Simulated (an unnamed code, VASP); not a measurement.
## TePb: VASP beside the unnamed code

Aim: how closely do two programs agree when they are given the same cell, functional and k mesh? The cell is taken from a series of runs on this material, whose earlier steps may have relaxed, scaled, displaced or heated it; both programs get it as it stands.

Main program and level: unnamed code; plane waves, with VASP 6.6.1 beside it; HSE06.

**1. Starting point**

The structure is cubic, space group Fm-3m (No. 225). Conventional cell: a = 6.400 Å, b = 6.400 Å, c = 6.400 Å, α = 90.00°, β = 90.00°, γ = 90.00°. Pb has 6 Te at 3.20 Å nearest. Te has 6 Pb at 3.20 Å nearest. Farther neighbours and most contacts between anions are not listed.

**2. VASP: single point, HSE06**

A single point takes one fixed geometry, so differences don't come from the geometry; what else differs is listed under the comparison.

Lines of VASP's logs that name or quote its potential files are left out.

The run reads the wave functions of an earlier VASP run, which isn't shown here.

Contents of INCAR:

```
SYSTEM = TePb
PREC = Accurate
ENCUT = 400
EDIFF = 1E-06
NELM = 100
ISMEAR = -1
SIGMA = 0.02
LREAL = .FALSE.
ALGO = Normal
LHFCALC = .TRUE.
AEXX = 0.25
GGA = PE
HFSCREEN = 0.208
LASPH = .TRUE.
NBANDS = 16
PRECFOCK = Fast
LORBIT = 11
LWAVE = .FALSE.
LCHARG = .FALSE.
KPAR = 8
ISIF = 2
```

Contents of POSCAR:

```
TePb
1.0
    0.0000000000      3.2001330356      3.2001330356
    3.2001330356      0.0000000000      3.2001330356
    3.2001330356      3.2001330356      0.0000000000
Pb Te
1 1
Direct
    0.0000000000      0.0000000000      0.0000000000
    0.5000000000      0.5000000000      0.5000000000
```

Contents of KPOINTS:

```
Automatic mesh
0
Gamma
5 5 5
0 0 0
```

Potentials, in the order of the species: Pb_d and Te (PBE family, release 64).

Run with:

```console
mpirun -np 8 vasp_std
```

Numbers of over 12 decimals in the logs are rounded to 6 here.

Log:

```text
[banner, memory and clock lines left out]
running    8 mpi-ranks, on    1 nodes
 distrk:  each k-point on    1 cores,    8 groups
 distr:  one band on    1 cores,    1 groups

 POSCAR found type information on POSCAR PbTe
 POSCAR found :  2 types and       2 ions
|                                                                             |
|           W    W    AA    RRRRR   N    N  II  N    N   GGGG   !!!           |
|           W    W   A  A   R    R  NN   N  II  NN   N  G    G  !!!           |
|           W    W  A    A  R    R  N N  N  II  N N  N  G       !!!           |
|           W WW W  AAAAAA  RRRRR   N  N N  II  N  N N  G  GGG   !            |
|           WW  WW  A    A  R   R   N   NN  II  N   NN  G    G                |
|           W    W  A    A  R    R  N    N  II  N    N   GGGG   !!!           |
|                                                                             |
|     For optimal performance we recommend to set                             |
|       NCORE = 2 up to number-of-cores-per-socket                            |
|     NCORE specifies how many cores store one orbital (NPAR=cpu/NCORE).      |
|     This setting can greatly improve the performance of VASP for DFT.       |
|     The default, NCORE=1 might be grossly inefficient on modern             |
|     multi-core architectures or massively parallel machines. Do your        |
|     Unfortunately you need to use the default for GW and RPA                |
|     calculations (for HF NCORE is supported but not extensively tested      |
|     yet).                                                                   |
|                                                                             |

 LDA part: xc-table for (Slater+PW92), standard interpolation
 found WAVECAR, reading the header
 POSCAR, INCAR and KPOINTS ok, starting setup
 FFT: planning ... GRIDC
 FFT: planning ... GRID_SOFT
 FFT: planning ... GRID
 reading WAVECAR
 the WAVECAR file was read successfully
 initial charge from wavefunction
 entering main loop
       N       E                     dE             d eps       ncg     rms          rms(c)
DAV:   1    -0.894558588878E+01   -0.89456E+01   -0.11548E+00   320   0.999E+00    0.935E+00
DAV:   2    -0.895286215794E+01   -0.72763E-02   -0.34903E-02   368   0.131E+00    0.599E+00
DAV:   3    -0.895162813315E+01    0.12340E-02   -0.22390E-03   440   0.517E-01    0.368E+00
DAV:   4    -0.895131544480E+01    0.31269E-03   -0.56251E-04   368   0.228E-01    0.221E+00
DAV:   5    -0.895125856684E+01    0.56878E-04   -0.13940E-04   376   0.110E-01    0.134E+00
DAV:   6    -0.895124107245E+01    0.17494E-04   -0.18071E-05   384   0.477E-02    0.804E-01
DAV:   7    -0.895123609250E+01    0.49799E-05   -0.41742E-06   352   0.222E-02    0.481E-01
DAV:   8    -0.895123546621E+01    0.62630E-06   -0.15845E-06   328   0.109E-02
   1 F= -.89512355E+01 E0= -.89512355E+01  d E =-.413310E-11
```

OUTCAR, selected parts (step 2):

```text
ion  position               nearest neighbor table
   1  0.000  0.000  0.000-   2 3.20   2 3.20   2 3.20   2 3.20   2 3.20   2 3.20
   2  0.500  0.500  0.500-   1 3.20   1 3.20   1 3.20   1 3.20   1 3.20   1 3.20

  LATTYP: Found a face centered cubic cell.
 ALAT       =     6.4002660712

 Subroutine GETGRP returns: Found 48 space group operations
 (whereof 48 operations were pure point group operations)

The static configuration has the point symmetry O_h .

 Found     10 irreducible k-points:

   k-points           NKPTS =     10   k-points in BZ     NKDIM =    125   number of bands    NBANDS=     16

   dimension x,y,z NGX =    30 NGY =   30 NGZ =   30
   dimension x,y,z NGXF=    60 NGYF=   60 NGZF=   60

   ENCUT  =  400.0 eV  29.40 Ry    5.42 a.u.   7.38  7.38  7.38*2*pi/ulx,y,z

   NELECT =      20.0000    total number of electrons

 k-points in reciprocal lattice and weights: Automatic mesh
   0.00000000  0.00000000  0.00000000       0.008
   0.20000000  0.00000000  0.00000000       0.064
   0.40000000  0.00000000  0.00000000       0.064
   0.20000000  0.20000000  0.00000000       0.048
   0.40000000  0.20000000  0.00000000       0.192
  -0.40000000  0.20000000  0.00000000       0.192
  -0.20000000  0.20000000  0.00000000       0.096
   0.40000000  0.40000000  0.00000000       0.048
  -0.40000000  0.40000000  0.00000000       0.096
  -0.40000000  0.40000000  0.20000000       0.192

  exchange ACFDT corr.  =         0.00000000  see jH, gK, PRB 81, 115126

 average (electrostatic) potential at core
       1 -85.6227       2 -84.0995

 E-fermi :   6.0407

 k-point     1 :       0.0000    0.0000    0.0000
  band No.  band energies     occupation
    ...
      6      -7.8083      2.00000
      7      -0.1067      2.00000
      8       4.0267      2.00000
      9       4.0267      2.00000
     10       4.0267      2.00000
     11      10.5270      0.00000
     12      10.5270      0.00000
     13      10.5270      0.00000
     14      12.0294      0.00000
     15      12.0294      0.00000
    ...

 k-point     2 :       0.2000    0.0000    0.0000
  band No.  band energies     occupation
    ...
      6      -7.4184      2.00000
      7      -1.4023      2.00000
      8       4.1439      2.00000
      9       4.1439      2.00000
     10       4.7540      2.00000
     11       8.7928      0.00000
     12       9.0868      0.00000
     13       9.0868      0.00000
     14      11.9857      0.00000
     15      12.8189      0.00000
    ...

 k-point     3 :       0.4000    0.0000    0.0000
  band No.  band energies     occupation
    ...
      6      -6.4336      2.00000
      7      -3.3999      2.00000
      8       4.4466      2.00000
      9       4.4466      2.00000
     10       5.5693      2.00000
     11       7.0841      0.00000
     12       7.5418      0.00000
     13       7.5418      0.00000
     14      13.7693      0.00000
     15      14.8557      0.00000
    ...

  Total        0.9780935      0.9780935      0.9780935      0.0000000     -0.0000000      0.0000000
  in kB       23.9087501     23.9087501     23.9087501      0.0000000     -0.0000000      0.0000000
  external PRESSURE =      23.9087501 kB  Pullay stress =       0.0000000 kB

  energy-cutoff  :      400.00
  volume of cell :       65.54
      direct lattice vectors                 reciprocal lattice vectors
     0.000000000  3.200133036  3.200133036    -0.156243504  0.156243504  0.156243504
     3.200133036  0.000000000  3.200133036     0.156243504 -0.156243504  0.156243504
     3.200133036  3.200133036  0.000000000     0.156243504  0.156243504 -0.156243504

 POSITION                                       TOTAL-FORCE (eV/Angst)
 -----------------------------------------------------------------------------------
      0.00000      0.00000      0.00000        -0.000000     -0.000000      0.000000
      3.20013      3.20013      3.20013         0.000000      0.000000     -0.000000
 -----------------------------------------------------------------------------------
    total drift:                                0.000000      0.000000     -0.000000

  FREE ENERGIE OF THE ION-ELECTRON SYSTEM (eV)
  ---------------------------------------------------
  free  energy   TOTEN  =        -8.9512354662 eV

  energy  without entropy=       -8.9512354662  energy(sigma->0) =       -8.95123547

 total charge
# of ion       s       p       d       tot
------------------------------------------
    1        1.492   0.558   9.840  11.890
    2        1.335   2.164   0.019   3.518
--------------------------------------------------
tot          2.827   2.722   9.859  15.408

[... 3 further parts left out ...]
```

The k-mesh is coarse for exact exchange; levels may shift by about 0.1 eV on a finer one.

**3. The unnamed code: single point, HSE06**

The unnamed code runs on its PAW soft_1 files.

The same cell, functional, mesh and smearing now go to the unnamed code.

Contents of input.yaml:

```yaml
crystal:
  lattice:
    - [0.0, 3.2001330356, 3.2001330356]
    - [3.2001330356, 0.0, 3.2001330356]
    - [3.2001330356, 3.2001330356, 0.0]
  atoms:
    - { symbol: Pb, position: [0.0, 0.0, 0.0] }
    - { symbol: Te, position: [0.5, 0.5, 0.5] }
kpoints:
  mp_grid: { grid: [5, 5, 5] }
scf:
  occupations: { method: fermi_dirac, width: 0.02 }
hamiltonian:
  xc: hse06
  pseudopotentials: { kind: paw, paw: { folder: soft_1 } }
basis:
  ecutwfc: 600
output:
  forces: true
  stress: true
```

Run with:

```console
dft run input.yaml --threads 8 --pin off --max-ram 18432MiB --backend cpu --events-out ev --progress --plain --runs-dir out
```

Log:

```text
Warning: output.stress: scf.convergence.dr2_threshold = 1e-7 eV (the SCF's general default) is looser than the 2e-10 eV advised for a printed stress (1e-10 eV for each atom of the cell: 2). What an SCF threshold leaves in a stress goes as its square root, and in the free energy as the threshold itself, and one threshold admits the most on a small cell: [figures from the program's tests cut] Set scf.convergence.dr2_threshold to 2e-10 eV or tighter. The threshold is an SCF's pass mark: one that does not reach it within its budget of iterations ends unconverged, or closes short of it on a stop that the run arms, and scf.convergence.dr2_threshold's page says what that costs each kind of run
Warning: output.stress: scf.exx.energy_threshold = 1e-6 eV is looser than the 2e-8 eV advised for a stress under a hybrid functional (1e-8 eV for each atom of the cell: 2). Every SCF of the exchange loop can meet its threshold on dr2 while the loop round them stops early: no threshold on dr2 bounds what that leaves in the stress. Set scf.exx.energy_threshold to 2e-8 eV or tighter. The threshold is the loop's pass mark: a loop that does not reach it within its budget of cycles ends unconverged, and scf.exx.energy_threshold's page has the law
Engine: dft, aarch64-unknown-linux-gnu
Pseudopotentials: kind: paw
Pseudopotential: Pb, paw, valence charge 14, recommended cutoff 420 eV (normal), soft_1/Pb.paw
Pseudopotential: Te, paw, valence charge 16, recommended cutoff 420 eV (normal), soft_1/Te.paw
Functional definition: HSE06
  parameter a = 0.25
  parameter omega = 0.11/bohr
  exchange = pbe_x - a*pbe_x_sr(omega) + a*exact_x_sr(omega)
  correlation = pbe_c
Crystal: 2 atoms, lattice volume = 65.544 Å³
Basis set: ecut = 600 eV, 2133 PW (Γ), exchange–correlation on 80×80×80 points (8 copies of the dense FFT grid, shifted against one another)
Bands: 19, of which v1, the nominal top of the filled ones, is band 15 counted from 1 (14 counted from 0)
Symmetry: 48 space group operations
Space group: Fm-3m (ITA 225), of the structure as read, at distance tolerance 4.0e-5 Å
k-points: 10 of 125
Non-local potential: Pb, projectors of the file, l = 0: 2, l = 1: 2, l = 2: 2, l = 3: 1
Non-local potential: Te, projectors of the file, l = 0: 2, l = 1: 2, l = 2: 2, l = 3: 1
PAW form: soft (Blöchl's): semilocal exchange-correlation on the pseudo side does not see the compensation charge
PAW frozen core: Pb, regenerated for the run's functional, and the local potential with it (the file was generated under x = pbe(κ = 0.804, μ = 0.219515), c = pbe(β = 0.066725))
PAW frozen core: Te, regenerated for the run's functional, and the local potential with it (the file was generated under x = pbe(κ = 0.804, μ = 0.219515), c = pbe(β = 0.066725))
PAW one-centre angular grid: Pb, 590 points (default); XC on 64 Gauss nodes
PAW one-centre angular grid: Te, 590 points (default); XC on 64 Gauss nodes
Initial density: superposition of atomic densities (chi_scale 0.1, normalization cell, long waves kept (reshape's long-wave potential 0.00 eV rms))
Initial wavefunctions: pseudopotential atomic-orbital guess
Functional: x = pbe(κ = 0.804, μ = 0.219515), c = pbe(β = 0.066725), warm-up for x = pbe(κ = 0.804, μ = 0.219515) + 0.25 (exact − pbe) at short range (hse, ω = 0.207870 Å⁻¹), c = pbe(β = 0.066725); HSE06 as pw.x's `hse` composes it (authors' and Libxc's form: `xc: wpbeh`)
SCF iter   1: F=—  HF=-18889.968934 eV  |F-HF|=—  |Δ(HF+E_count)|=         —  Δρ=2.52e-2  dr2=1.13e0  ethr=1.00e-1  ⟨swp⟩=7.2  Hψ=532  notcnv=0
preconditioner: auto → none  [insulator: Δε(μ)=1.387 eV  Ē_g=14.433 eV  σ=0.020 eV  W_gap=1.00  n_scr=14 (ndim 8)  ℏωp=20.5 eV  f_vac=0.000  D(μ)=0.00/eV (n_scr^D=0)]
iter 2 solved again at ethr=2.39e-4 eV; its pass at ethr=3.76e-3 eV (dr2=7.16e-2 eV) is discarded
SCF iter   2: F=—  HF=-18889.674702 eV  |F-HF|=—  |Δ(HF+E_count)|=   2.94e-1  Δρ=8.47e-3  dr2=7.12e-2  ethr=2.39e-4  ⟨swp⟩=2.6  Hψ=934  notcnv=0  defer=1
SCF iter   3: F=—  HF=-18889.647763 eV  |F-HF|=—  |Δ(HF+E_count)|=   2.69e-2  Δρ=3.49e-3  dr2=6.07e-3  ethr=2.37e-4  ⟨swp⟩=4.1  Hψ=487  notcnv=0  defer=1
SCF iter   4: F=-18889.648593 eV  HF=-18889.648605 eV  |F-HF|=1.15e-5  |Δ(HF+E_count)|=   8.42e-4  Δρ=5.42e-4  dr2=1.08e-4  ethr=2.02e-5  ⟨swp⟩=3.9  Hψ=506  notcnv=0  defer=2
SCF 1 stopped early in 4 iterations: F = -18889.648593 eV  dr2 = 1.08e-4
  greatest PAW one-centre occupation: 0.998 electrons in one spin orbital (limit 2), on the Te atom at site 1 (counted from 0), in its partial waves of l = 2
Initial density: handed on by an earlier stage of this run
Initial wavefunctions: those handed on with the density
Functional: x = pbe(κ = 0.804, μ = 0.219515) + 0.25 (exact − pbe) at short range (hse, ω = 0.207870 Å⁻¹), c = pbe(β = 0.066725); HSE06 as pw.x's `hse` composes it (authors' and Libxc's form: `xc: wpbeh`)
Exchange kernel: α = 0.2500, screened, ω = 0.2079 Å⁻¹, Wigner–Seitz truncation, v(0) = 1046.2573 eV·Å³, q-mesh 5×5×5, nearest image of the exchange supercell L = 22.63 Å, pair-density grid 20×20×20, without the augmentation charges, whose exchange is taken in its separable form by FFT convolution over the k-point mesh (sized by the pseudopotential files, 30×30×30 at the most), smooth part of the exact exchange by density-matrix convolution
Frozen-core exchange: fock
SCF iter   1: F=—  HF=-18897.646478 eV  |F-HF|=—  |Δ(HF+E_count)|=         —  Δρ=4.96e-3  dr2=1.30e-2  ethr=3.60e-6  ⟨swp⟩=6.6  Hψ=877  notcnv=0
preconditioner: auto → none  [insulator: Δε(μ)=1.532 eV  Ē_g=16.590 eV  σ=0.020 eV  W_gap=1.00  n_scr=14 (ndim 8)  ℏωp=20.5 eV  f_vac=0.009  D(μ)=0.00/eV (n_scr^D=0)]
SCF iter   2: F=—  HF=-18897.642372 eV  |F-HF|=—  |Δ(HF+E_count)|=   4.11e-3  Δρ=1.18e-3  dr2=1.25e-3  ethr=3.60e-6  ⟨swp⟩=4.0  Hψ=546  notcnv=0
SCF iter   3: F=—  HF=-18897.647721 eV  |F-HF|=—  |Δ(HF+E_count)|=   5.35e-3  Δρ=9.43e-4  dr2=4.52e-4  ethr=1.81e-6  ⟨swp⟩=4.0  Hψ=569  notcnv=0
SCF iter   4: F=—  HF=-18897.647602 eV  |F-HF|=—  |Δ(HF+E_count)|=   1.19e-4  Δρ=1.61e-4  dr2=2.83e-5  ethr=1.40e-6  ⟨swp⟩=3.0  Hψ=391  notcnv=0
SCF iter   5: F=—  HF=-18897.647691 eV  |F-HF|=—  |Δ(HF+E_count)|=   8.95e-5  Δρ=8.21e-5  dr2=6.17e-6  ethr=3.97e-8  ⟨swp⟩=4.0  Hψ=469  notcnv=0
SCF iter   6: F=-18897.647690 eV  HF=-18897.647690 eV  |F-HF|=3.85e-8  |Δ(HF+E_count)|=   1.31e-6  Δρ=1.62e-5  dr2=1.41e-6  ethr=1.62e-8  ⟨swp⟩=3.0  Hψ=402  notcnv=0
SCF 2 stopped early in 6 iterations: F = -18897.647690 eV  dr2 = 1.41e-6
hybrid outer 1: dexx = +5.957e-3 eV, tail = 1.75e-5 eV
Exchange kernel: α = 0.2500, screened, ω = 0.2079 Å⁻¹, Wigner–Seitz truncation, v(0) = 1046.2573 eV·Å³, q-mesh 5×5×5, nearest image of the exchange supercell L = 22.63 Å, pair-density grid 20×20×20, without the augmentation charges, whose exchange is taken in its separable form by FFT convolution over the k-point mesh (sized by the pseudopotential files, 30×30×30 at the most), smooth part of the exact exchange by density-matrix convolution
Frozen-core exchange: fock
SCF iter   1: F=—  HF=-18897.647412 eV  |F-HF|=—  |Δ(HF+E_count)|=         —  Δρ=3.53e-5  dr2=6.75e-7  ethr=2.92e-7  ⟨swp⟩=4.4  Hψ=444  notcnv=0
preconditioner: auto → none  [insulator: Δε(μ)=1.545 eV  Ē_g=16.578 eV  σ=0.020 eV  W_gap=1.00  n_scr=14 (ndim 8)  ℏωp=20.5 eV  f_vac=0.010  D(μ)=0.00/eV (n_scr^D=0)]
SCF iter   2: F=—  HF=-18897.647413 eV  |F-HF|=—  |Δ(HF+E_count)|=   2.46e-7  Δρ=1.22e-5  dr2=9.79e-8  ethr=2.10e-9  ⟨swp⟩=4.7  Hψ=537  notcnv=0
SCF iter   3: F=—  HF=-18897.647413 eV  |F-HF|=—  |Δ(HF+E_count)|=   2.65e-7  Δρ=9.80e-6  dr2=8.00e-8  ethr=1.81e-10  ⟨swp⟩=4.6  Hψ=610  notcnv=0
SCF iter   4: F=-18897.647413 eV  HF=-18897.647413 eV  |F-HF|=6.54e-9  |Δ(HF+E_count)|=   3.70e-8  Δρ=3.18e-6  dr2=6.74e-9  ethr=1.81e-10  ⟨swp⟩=4.0  Hψ=463  notcnv=0
SCF 3 converged in 4 iterations: F = -18897.647413 eV  dr2 = 6.74e-9
  Residual-converged pass: ⟨swp⟩=3.9  Hψ=465  notcnv=0  max |occ|·‖R‖ = 2.3e-6 eV (tolerance 2.4e-6 eV)  dr2=7.03e-9  dr2_onsite=2.85e-9  max |Δocc| = 1.9e-24
hybrid outer 2: dexx = +2.175e-7 eV, tail = 2.40e-8 eV, Δε = 2.92e-3 eV (about 1.51e-4 eV left of the loop's levels)
hybrid SCF converged: 2 outer / 10 inner (+4 warm-up), last move |dexx| = 2.18e-7 eV, tail = 2.40e-8 eV
Stability not checked: this state was not tested for a lower state beside it, because the functional holds exact exchange (a hybrid, or Hartree-Fock), whose exchange loop this test does not read (fock_operator; see scf.lower_state_search)
Free energy (F): -18897.647413 eV
Frozen-core exchange: fock
Harris-Foulkes:  -18897.647413 eV  (|F-HF|=6.54e-9)
Internal energy: -18897.647413 eV  (E = F + TS)
E sigma→0 (E₀):  -18897.647413 eV
Fermi energy:    9.608849 eV
--- Per-component energies (eV) ---
  E_band       = -359.157246
  E_kinetic    = 464.533152
  E_local      = -2671.214125  (includes V_loc(G=0)·N_el)
  E_nonlocal   = 370.389522
  E_hartree    = 1220.955196
  E_xc         = -263.289744
  E_vxc        = -192.763899  (∫ρ·V_xc dr)
  E_exx        = -76.594654  (= α·E_x^exact, valence–valence)
  E_paw        = -15062.139754  (= ΣΔE_a)
  E_vpaw       = -618.818835  (= ΣTr[D̂ρ^β])
  E_aug_tail   = -0.000001  (compensation charges beyond the density's cutoff)
  E_ewald      = -2880.437069
  E_core_change = 0.150060  (= ΣΔE_core)
  E_smearing   = -0.000000  (= −TS)
  E_closure    = 0.000004  (closes the sum)
  Σ components = -18897.647413   (vs F -18897.647413, Δ=0.00e0)
--- Forces (eV/Å), atoms counted from 1 ---
  atom   1  Pb    -0.00000000    -0.00000000    -0.00000000
  atom   2  Te     0.00000000    -0.00000000     0.00000000
  max |Σ_I F_I| component: 1.97e-30 eV/Å
--- Stress (GPa, compression-positive) ---
        2.626929      -0.000000      -0.000000
       -0.000000       2.626929       0.000000
       -0.000000       0.000000       2.626929
  P = ⅓ Tr σ = 2.6269 GPa (26.269 kbar)
--- Band table (eV; the first three rows and the last of 10) ---
  k-point 0: bands = [... 11 lower, 3.1857, 7.2924, 7.2924, 7.2924, 13.7724, 13.7724]
  k-point 1: bands = [... 11 lower, 1.8726, 7.4100, 7.4100, 8.0280, 12.0687, 12.3393]
  k-point 2: bands = [... 11 lower, -0.1433, 7.7141, 7.7141, 8.8355, 10.3804, 10.7938]
  k-point 9: bands = [... 11 lower, 0.1915, 4.9347, 4.9754, 8.1200, 11.3293, 14.2090]
  guard bands above this table: 2 of the run's 19 bands. The solve was not asked for them (output.publish_guard_bands: true or output.eigenvalues: true publishes all)
```

Together with a second run for the bands (not shown), it took 4.3 min on 8 threads of Arm Neoverse V1, shared host.

The column dr2 measures how far the density is from self-consistency, as an energy; F and HF (Harris–Foulkes) agree once it is small.

The run ends at a pressure of 2.63 GPa.

**4. Comparison**

Known differences besides the potentials themselves: exact exchange at q = 0 is treated differently, which shows on coarse meshes; VASP keeps PBE cores, the unnamed code makes them for the functional; the data sets hold 30 valence electrons in the unnamed code (on its PAW soft_1 files) and 20 in VASP; the cutoff is 600 eV in the unnamed code and 400 eV in VASP; VASP takes a coarser grid for exact exchange (PRECFOCK = Fast). Total energies have different zeros and are not compared.

Compared:

| quantity | unnamed code | VASP | difference |
| --- | --- | --- | --- |
| pressure (GPa) | 2.63 | 2.39 | +0.24 |
| gap on the k mesh (eV) | 1.545 | 1.515 | +0.030 |

A gap on the mesh is an upper bound, since the band edges may lie between its points; neither run holds spin-orbit coupling, which can move the band edges of a compound of Pb.

**5. Summary of results**

```yaml
difference_in_gap_on_the_k_mesh_single_point_hse06: 0.030 eV
```

**Reading.** The difference in gap on the k mesh is 0.030 eV (single point, HSE06), within the 0.08 eV picked in this series as the mark of a large difference. The data sets hold unlike numbers of valence electrons (30 in the unnamed code and 20 in VASP), so part of the differences may come from the potentials. Such differences can come from data sets, numerical settings and the points named under the comparisons, not from the functional's error against experiment.

[Lines on the potential files, build, host, timing and source positions are cut from VASP's logs without a mark.]

[Logs are printed without paths, hosts, clocks, repeated set-up lines and the standing remarks that a program may print on its own settings, such as how far it seeks lower states.]

[Hosts, paths, dates, database ids (printed as entryN), source tags and the programs' standing remarks are cut or masked in the printed files.]

[VASP runs that did not converge can be left out without a line of their own.]
